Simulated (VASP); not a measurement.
**LaAg3: relaxation of cell and atoms with PBEsol**

LaAg3:

```
CELL_PARAMETERS angstrom
0.00000 3.52238 3.52238
3.52238 0.00000 3.52238
3.52238 3.52238 0.00000
ATOMIC_POSITIONS crystal
La 0.00000 0.00000 0.00000
Ag 0.50000 0.50000 0.50000
Ag 0.25000 0.25000 0.25000
Ag 0.75000 0.75000 0.75000
```

```
Program                : VASP 6.6.1
Task                   : relaxation of cell and atoms
Functional             : PBEsol
Potentials or basis    : VASP PAW PBE potentials, release 64 (La, Ag)
Cutoff                 : 600 eV
k mesh                 : 6 × 6 × 6
Occupations            : fermi-dirac, width 0.1 eV
Spin                   : no spin polarisation
Dipole correction      : no
Further INCAR settings : ALGO = Normal; EDIFF = 1e-06; IBRION = 2; EDIFFG = -0.03; NSW = 80; ISIF = 3
```

| Quantity | Value |
| --- | --- |
| Relaxed volume | 21.72 Å³/atom |
| Relaxed cell | a = 4.972 Å, b = 4.972 Å, c = 4.972 Å, α = 60.00°, β = 60.00°, γ = 60.00° |
| Space group after relaxing (to 0.1 Å) | Fm-3m (No. 225) |
| Energy gained by relaxing | 0.1 meV/atom |
| Ionic steps | 2 |
| Pressure after relaxing | 0.2 GPa |
| Band gap on the k mesh | zero (bands 22 and 23 overlap by 0.96 eV) |

The path:
| step | energy change (eV) | largest force (eV/Å) | pressure (GPa) | volume (Å³) |
| --- | --- | --- | --- | --- |
| 1 | 0.0000 | 0.0000 | -0.30 | 87.41 |
| 2 | -0.0002 | 0.0000 | 0.16 | 86.89 |

Final structure:
```cif
data_structure
_symmetry_space_group_name_H-M 'P 1'
_symmetry_Int_Tables_number 1
_cell_length_a 4.9715
_cell_length_b 4.9715
_cell_length_c 4.9715
_cell_angle_alpha 60.000
_cell_angle_beta 60.000
_cell_angle_gamma 60.000
_cell_volume 86.89
loop_
_atom_site_label
_atom_site_type_symbol
_atom_site_fract_x
_atom_site_fract_y
_atom_site_fract_z
_atom_site_occupancy
La1 La 0.00000 0.00000 0.00000 1
Ag1 Ag 0.50000 0.50000 0.50000 1
Ag2 Ag 0.25000 0.25000 0.25000 1
Ag3 Ag 0.75000 0.75000 0.75000 1
```

Levels at points of the mesh, in eV from the Fermi level:
| k point | band 18 | band 19 | band 20 | band 21 | band 22 | band 23 | band 24 | band 25 | band 26 |
| --- | --- | --- | --- | --- | --- | --- | --- | --- | --- |
| (0.00, 0.00, 0.00) | -4.07 | -3.85 | -3.85 | 0.51 | 0.51 | 0.51 | 1.12 | 1.77 | 1.77 |
| (0.50, 0.00, 0.00) | -3.90 | -3.68 | -3.68 | -2.34 | 0.13 | 0.13 | 1.45 | 2.03 | 2.03 |
| (0.50, 0.50, 0.00) | -3.77 | -3.77 | -2.62 | -1.81 | -0.74 | 0.77 | 0.77 | 2.16 | 2.17 |

Run time: 63 s on 1 thread of Intel(R) Xeon(R) 6975P-C (Granite Rapids), on a shared host, peak memory 0.27 GiB.

Caveat: the PAW data sets were made with another functional, which shifts forces and pressure a little; spin-orbit coupling is left out, which moves the levels of the heavy elements.
